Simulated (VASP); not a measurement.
# ZrPbO3 (Pm-3m) in VASP: further runs

Runs on ZrPbO3. Level: PBEsol. Tasks: single point.

Everything below comes from runs of VASP 6.6.1. Logs are shortened: lines on timing, memory, paths and dates and some standing lists are left out, and cuts for length are marked.

## (1) The cell of the first run

The structure is cubic, space group Pm-3m (No. 221). Conventional cell: a = 4.141 Å, b = 4.141 Å, c = 4.141 Å, α = 90.00°, β = 90.00°, γ = 90.00°. Within 3.9 Å of Pb (site symmetry m-3m) lie 12 O at 2.93 Å and 8 Zr at 3.59 Å. Within 2.7 Å of O (site symmetry 4/mmm) lie 2 Zr at 2.07 Å. Within 2.7 Å of Zr (site symmetry m-3m) lie 6 O at 2.07 Å.

## (2) Single point, PBEsol

INCAR reads:

```
SYSTEM = ZrPbO3
ALGO = Normal
EDIFF = 1E-6
ENCUT = 600
GGA = PS
GGA_COMPAT = .FALSE.
ISIF = 2
ISMEAR = 0
LASPH = .TRUE.
LCHARG = .FALSE.
LREAL = .FALSE.
LWAVE = .FALSE.
NBANDS = 30
NELM = 120
PREC = Accurate
SIGMA = 0.02
```

KPOINTS reads:

```
k-points
0
G
  8 8 8
  0 0 0
```

POSCAR reads:

```
ZrPbO3
1.0
    4.1411442477      0.0000000000      0.0000000000
    0.0000000000      4.1411442477      0.0000000000
    0.0000000000      0.0000000000      4.1411442477
Pb O Zr
1 3 1
Direct
    0.0000000000      0.0000000000      0.0000000000
    0.5000000000      0.5000000000      0.0000000000
    0.0000000000      0.5000000000      0.5000000000
    0.5000000000      0.0000000000      0.5000000000
    0.5000000000      0.5000000000      0.5000000000
```

Potentials or basis: VASP PAW PBE potentials, release 64 (Pb_d, O, Zr_sv).

Command:

```sh
$ cat potpaw_PBE.64/Pb_d/POTCAR potpaw_PBE.64/O/POTCAR potpaw_PBE.64/Zr_sv/POTCAR > POTCAR
$ mpirun -np 1 vasp_std > vasp.out
```

OUTCAR:

```text
SYSTEM = ZrPbO3
   EDIFF = 1E-6
   ENCUT = 600
   GGA = PS
   ISIF = 2
   ISMEAR = 0
   LASPH = .TRUE.
   LREAL = .FALSE.
   NELM = 120
   PREC = Accurate

 ion  position               nearest neighbor table
   1  0.000  0.000  0.000-   2 2.93   3 2.93   4 2.93   3 2.93   4 2.93   2 2.93   3 2.93   3 2.93
                             2 2.93   4 2.93   4 2.93   2 2.93   5 3.59   5 3.59   5 3.59   5 3.59
   2  0.500  0.500  0.000-   5 2.07   5 2.07   1 2.93   1 2.93   1 2.93   1 2.93
   3  0.000  0.500  0.500-   5 2.07   5 2.07   1 2.93   1 2.93   1 2.93   1 2.93
   4  0.500  0.000  0.500-   5 2.07   5 2.07   1 2.93   1 2.93   1 2.93   1 2.93
   5  0.500  0.500  0.500-   2 2.07   3 2.07   4 2.07   2 2.07   4 2.07   3 2.07   1 3.59   1 3.59
                             1 3.59   1 3.59   1 3.59   1 3.59   1 3.59   1 3.59

  LATTYP: Found a simple cubic cell.
 ALAT       =     4.1411442477

  Lattice vectors:

 A1 = (   4.1411442477,   0.0000000000,   0.0000000000)
 A2 = (   0.0000000000,   4.1411442477,   0.0000000000)
 A3 = (   0.0000000000,   0.0000000000,   4.1411442477)

Analysis of symmetry for initial positions (statically):
=====================================================================
 Subroutine PRICEL returns:
 Original cell was already a primitive cell.

 Routine SETGRP: Setting up the symmetry group for a
 simple cubic supercell.

 Subroutine GETGRP returns: Found 48 space group operations
 (whereof 48 operations were pure point group operations)
 out of a pool of 48 trial point group operations.

The static configuration has the point symmetry O_h .

Analysis of symmetry for dynamics (positions and initial velocities):
=====================================================================
 Subroutine PRICEL returns:
 Original cell was already a primitive cell.

 Routine SETGRP: Setting up the symmetry group for a
 simple cubic supercell.

 Subroutine GETGRP returns: Found 48 space group operations
 (whereof 48 operations were pure point group operations)
 out of a pool of 48 trial point group operations.

The dynamic configuration has the point symmetry O_h .

 Subroutine INISYM returns: Found 48 space group operations
 (whereof 48 operations are pure point group operations),
 and found     1 'primitive' translations

----------------------------------------------------------------------------------------

                                     Primitive cell

  volume of cell :      71.0168

  direct lattice vectors                    reciprocal lattice vectors
     4.141144248  0.000000000  0.000000000     0.241479152  0.000000000  0.000000000
     0.000000000  4.141144248  0.000000000     0.000000000  0.241479152  0.000000000
     0.000000000  0.000000000  4.141144248     0.000000000  0.000000000  0.241479152

  length of vectors
     4.141144248  4.141144248  4.141144248     0.241479152  0.241479152  0.241479152

  position of ions in fractional coordinates (direct lattice)
     0.000000000  0.000000000  0.000000000
     0.500000000  0.500000000  0.000000000
     0.000000000  0.500000000  0.500000000
     0.500000000  0.000000000  0.500000000
     0.500000000  0.500000000  0.500000000

  ion indices of the primitive-cell ions
   primitive index   ion index
                 1           1
                 2           2
                 3           3
                 4           4
                 5           5

----------------------------------------------------------------------------------------

 KPOINTS: k-points

Automatic generation of k-mesh.
 Grid dimensions read from file:
 generate k-points for:    8    8    8

 Generating k-lattice:

  Cartesian coordinates                     Fractional coordinates (reciprocal lattice)
     0.030184894  0.000000000  0.000000000     0.125000000  0.000000000  0.000000000
     0.000000000  0.030184894  0.000000000     0.000000000  0.125000000  0.000000000
     0.000000000  0.000000000  0.030184894     0.000000000  0.000000000  0.125000000

  Length of vectors
     0.030184894  0.030184894  0.030184894

  Shift w.r.t. Gamma in fractional coordinates (k-lattice)
     0.000000000  0.000000000  0.000000000

 Subroutine IBZKPT returns following result:
 ===========================================

 Found     35 irreducible k-points:

 Following reciprocal coordinates:
            Coordinates               Weight
  0.000000  0.000000  0.000000      1.000000
  0.125000  0.000000  0.000000      6.000000
  0.250000  0.000000  0.000000      6.000000
  0.375000  0.000000  0.000000      6.000000
  0.500000  0.000000  0.000000      3.000000
  0.125000  0.125000  0.000000     12.000000
[... 16 lines left out ...]
  0.375000  0.375000  0.125000     24.000000
  0.500000  0.375000  0.125000     24.000000
 [... further k-points ...]
   k-points           NKPTS =     35   k-points in BZ     NKDIM =     35   number of bands    NBANDS=     30
   number of dos      NEDOS =    301   number of ions     NIONS =      5
   total plane-waves  NPLWV =  46656
   dimension x,y,z NGX =    36 NGY =   36 NGZ =   36
   dimension x,y,z NGXF=    72 NGYF=   72 NGZF=   72
   ions per type =               1   3   1
   NGX,Y,Z   is equivalent  to a cutoff of  14.45, 14.45, 14.45 a.u.
   NGXF,Y,Z  is equivalent  to a cutoff of  28.90, 28.90, 28.90 a.u.
 SYSTEM =  ZrPbO3
   PREC   = accura    normal or accurate (medium, high low for compatibility)
   ISTART =      0    job   : 0-new  1-cont  2-samecut
   ICHARG =      2    charge: 1-file 2-atom 10-const
   ISPIN  =      1    spin polarized calculation?
   LNONCOLLINEAR =      F non collinear calculations
   LSORBIT =      F    spin-orbit coupling
   LASPH  =      T    aspherical Exc in radial PAW
   ENCUT  =  600.0 eV  44.10 Ry    6.64 a.u.   8.27  8.27  8.27*2*pi/ulx,y,z
   NELM   =    120;   NELMIN=  2; NELMDL= -5     # of ELM steps
   EDIFF  = 0.1E-05   stopping-criterion for ELM
   LREAL  =      F    real-space projection
   EDIFFG = 0.1E-04   stopping-criterion for IOM
   NSW    =      0    number of steps for IOM
   IBRION =     -1    ionic relax: 0-MD 1-quasi-New 2-CG
   NFREE  =      0    steps in history (QN), initial steepest desc. (CG)
   ISIF   =      2    stress and relaxation
   ISYM   =      2    0-nonsym 1-usesym 2-fastsym
   POTIM  = 0.5000    time-step for ionic-motion
   TEBEG  =    0.0;   TEEND  =   0.0 temperature during run
   PSTRESS=    0.0 pullay stress
   NELECT =      44.0000    total number of electrons
   NUPDOWN=      -1.0000    fix difference up-down
   EMIN   =  10.00;   EMAX   =-10.00  energy-range for DOS
   EFERMI =   0.00;   METHOD = LEGACY
   ISMEAR =     0;   SIGMA  =   0.02  broadening in eV -4-tet -1-fermi 0-gaus
   EFERMI_NEDOS =   21; number of points for ismear=-14 and -15
   IALGO  =     38    algorithm
   IMIX   =      4    mixing-type and parameters
     AMIX     =   0.40;   BMIX     =  1.00
     AMIX_MAG =   1.60;   BMIX_MAG =  1.00
  volume/ion in A,a.u.               =      14.20        95.85
  Fermi-wavevector in a.u.,A,eV,Ry     =   1.395636  2.637369 26.501410  1.947799
  Thomas-Fermi vector in A             =   2.519068
   LORBIT       =      0    0 simple, 1 ext, 2 COOP (PROOUT), +10 PAW based schemes
   GGA     = PS    functional components
   LHFCALC =     F    Hartree Fock is set to
   AEXX    =    0.0000 exact exchange contribution
   IVDW    =     0    specifies the selected vdW correction
   LEPSILON=     F    determine dielectric tensor
   LRPA    =     F    only Hartree local field effects (RPA)
 non-spin polarized calculation
 Gauss-broadening in eV      SIGMA  =   0.02
  energy-cutoff  :      600.00
  volume of cell :       71.02
 maximum number of plane-waves:      2392
 NGX is ok and might be reduce to    36
   NGX = 17   NGY = 17   NGZ = 17

 number of electron      43.9999992 magnetization

 Free energy of the ion-electron system (eV)
  ---------------------------------------------------
  ext. energy  EPLUGINS =         0.00000000
  ---------------------------------------------------
  free energy    TOTEN  =       -41.10188317 eV

  energy without entropy =      -41.10188317  energy(sigma->0) =      -41.10188317

 E-fermi :   5.4903     XC(G=0): -11.2803

 val. band max:        5.4034037591   @ k =   0.5000   0.5000   0.0000
 cond. band min:       7.7337584328   @ k =   0.5000   0.0000   0.0000
 fundamental gap:      2.3303546737
 Fermi energy:         5.4902707201

 k-point     1 :       0.0000    0.0000    0.0000
  band No.  band energies     occupation
      1     -41.3390      2.00000
      2     -19.5825      2.00000
      3     -19.5825      2.00000
      4     -19.5825      2.00000
      5     -11.3341      2.00000
      6     -10.9182      2.00000
[... 22 lines left out ...]
     29      13.0628      0.00000
     30      13.0628      0.00000

 k-point     2 :       0.1250    0.0000    0.0000
  band No.  band energies     occupation
      1     -41.3384      2.00000
      2     -19.6291      2.00000
      3     -19.5814      2.00000
      4     -19.5814      2.00000
      5     -11.2632      2.00000
      6     -10.8951      2.00000
[... 22 lines left out ...]
     29      13.0910      0.00000
     30      13.6353      0.00000

 k-point     3 :       0.2500    0.0000    0.0000
  band No.  band energies     occupation
      1     -41.3370      2.00000
      2     -19.7376      2.00000
      3     -19.5789      2.00000
      4     -19.5789      2.00000
      5     -11.1482      2.00000
      6     -10.8325      2.00000
[... 22 lines left out ...]
     29      13.1442      0.00000
     30      14.7040      0.00000

 k-point     4 :       0.3750    0.0000    0.0000
  band No.  band energies     occupation
      1     -41.3355      2.00000
      2     -19.8410      2.00000
      3     -19.5764      2.00000
      4     -19.5764      2.00000
      5     -11.0698      2.00000
      6     -10.7544      2.00000
[... 22 lines left out ...]
     29      13.1827      0.00000
     30      15.4879      0.00000

 k-point     5 :       0.5000    0.0000    0.0000
  band No.  band energies     occupation
      1     -41.3349      2.00000
      2     -19.8825      2.00000
      3     -19.5754      2.00000
      4     -19.5754      2.00000
      5     -11.0414      2.00000
      6     -10.7136      2.00000
[... 22 lines left out ...]
     29      13.1957      0.00000
     30      15.7499      0.00000
[... 526 lines left out ...]
     29      14.5318      0.00000
     30      16.4608      0.00000

 k-point    22 :       0.5000    0.2500    0.1250
  band No.  band energies     occupation
      1     -41.3322      2.00000
      2     -19.8752      2.00000
      3     -19.7269      2.00000
      4     -19.6171      2.00000
      5     -10.8979      2.00000
      6     -10.4364      2.00000
[... 22 lines left out ...]
     29      14.5269      0.00000
     30      16.7362      0.00000

 k-point    23 :       0.3750    0.3750    0.1250
  band No.  band energies     occupation
      1     -41.3314      2.00000
      2     -19.8311      2.00000
      3     -19.8296      2.00000
      4     -19.6155      2.00000
      5     -10.9385      2.00000
      6     -10.3164      2.00000
[... 22 lines left out ...]
     29      14.6760      0.00000
     30      17.2990      0.00000

 k-point    24 :       0.5000    0.3750    0.1250
  band No.  band energies     occupation
      1     -41.3308      2.00000
      2     -19.8713      2.00000
      3     -19.8288      2.00000
      4     -19.6143      2.00000
      5     -10.9584      2.00000
      6     -10.3114      2.00000
[... 22 lines left out ...]
     29      14.6580      0.00000
     30      17.4059      0.00000

 [... further k-points ...]

------------------------ aborting loop because EDIFF is reached ----------------------------------------

  FORCE on cell =-STRESS in cart. coord.  units (eV):
  Direction    XX          YY          ZZ          XY          YZ          ZX
  --------------------------------------------------------------------------------------
  -------------------------------------------------------------------------------------
  Total        0.0513601      0.0513601      0.0513601     -0.0000000      0.0000000     -0.0000000
  in kB        1.1587106      1.1587106      1.1587106     -0.0000000      0.0000000     -0.0000000
  external PRESSURE =       1.1587106 kB  Pullay stress =       0.0000000 kB

 VOLUME and BASIS-vectors are now :
 -----------------------------------------------------------------------------
  energy-cutoff  :      600.00
  volume of cell :       71.02
      direct lattice vectors                 reciprocal lattice vectors
     4.141144248  0.000000000  0.000000000     0.241479152  0.000000000  0.000000000
     0.000000000  4.141144248  0.000000000     0.000000000  0.241479152  0.000000000
     0.000000000  0.000000000  4.141144248     0.000000000  0.000000000  0.241479152

 POSITION                                       TOTAL-FORCE (eV/Angst)
 -----------------------------------------------------------------------------------
      0.00000      0.00000      0.00000         0.000000      0.000000      0.000000
      2.07057      2.07057      0.00000         0.000000      0.000000      0.000000
      0.00000      2.07057      2.07057         0.000000      0.000000      0.000000
      2.07057      0.00000      2.07057         0.000000      0.000000      0.000000
      2.07057      2.07057      2.07057         0.000000      0.000000      0.000000
 -----------------------------------------------------------------------------------
    total drift:                                0.000000      0.000000      0.000000

  FREE ENERGIE OF THE ION-ELECTRON SYSTEM (eV)
  ---------------------------------------------------
  free  energy   TOTEN  =       -41.1018831665 eV

  energy  without entropy=      -41.1018831665  energy(sigma->0) =      -41.10188317
```

Wall time 83 s (1 thread of Intel Xeon (Emerald Rapids), shared host); peak memory 0.26 GiB.

Results:

```
Free energy            : -41.1019 eV
Pressure               : 0.1 GPa
Band gap on the k mesh : 2.33 eV (least direct gap 2.36 eV)
```

Caveat: the PAW data sets were made with another functional, which shifts forces and pressure a little; spin-orbit coupling is left out, which moves the levels of the heavy elements. A k mesh can miss the band edges.

## (3) Single point, PBEsol

INCAR reads:

```
ALGO     = Normal         # electronic algorithm
EDIFF    = 1E-6           # SCF threshold, eV
ENCUT    = 600            # plane-wave cutoff, eV
GGA      = PS             # functional
GGA_COMPAT= F            
ISIF     = 2              # what is computed and relaxed
ISMEAR   = 0              # smearing method
LASPH    = T              # aspherical terms in the spheres
LCHARG   = T              # write CHGCAR
LELF     = T              # ELF
LREAL    = F              # projectors in reciprocal space
LVHAR    = T            
LWAVE    = F              # write WAVECAR
NBANDS   = 30             # bands
NELM     = 120            # most SCF steps
PREC     = Accurate       # precision mode
SIGMA    = 0.02           # smearing width, eV
```

KPOINTS reads:

```
k-points
0
Gamma
  8 8 8
```

POSCAR is that of step 2.

Potentials or basis: VASP PAW PBE potentials, release 64 (Pb_d, O, Zr_sv).

Command:

```sh
$ cat potpaw_PBE.64/Pb_d/POTCAR potpaw_PBE.64/O/POTCAR potpaw_PBE.64/Zr_sv/POTCAR > POTCAR
$ mpirun -np 1 vasp_std > vasp.out
```

It took 2.8 min on 1 thread of Intel Xeon 8481C, shared host; peak memory 0.25 GiB.

Results (log left out):

```yaml
Free_energy: -41.1019 eV
Pressure: 0.1 GPa
Band_gap_on_the_k_mesh: 2.33 eV (least direct gap 2.36 eV)
```

Levels at points of the mesh, in eV from the valence-band top:
| k point | band 20 | band 21 | band 22 | band 23 | band 24 | band 25 |
| --- | --- | --- | --- | --- | --- | --- |
| (0.00, 0.00, 0.00) | -0.39 | -0.39 | -0.39 | 3.69 | 3.69 | 3.69 |
| (0.50, 0.00, 0.00) | -0.43 | -0.43 | -0.03 | 2.33 | 3.73 | 5.10 |
| (0.50, 0.50, 0.00) | -1.60 | -0.76 | 0.00 | 4.30 | 4.44 | 4.44 |
| (0.50, 0.50, 0.50) | -0.03 | -0.03 | -0.03 | 5.68 | 5.68 | 5.68 |

Caveat: the PAW data sets were made with another functional, which shifts forces and pressure a little; spin-orbit coupling is left out, which moves the levels of the heavy elements.
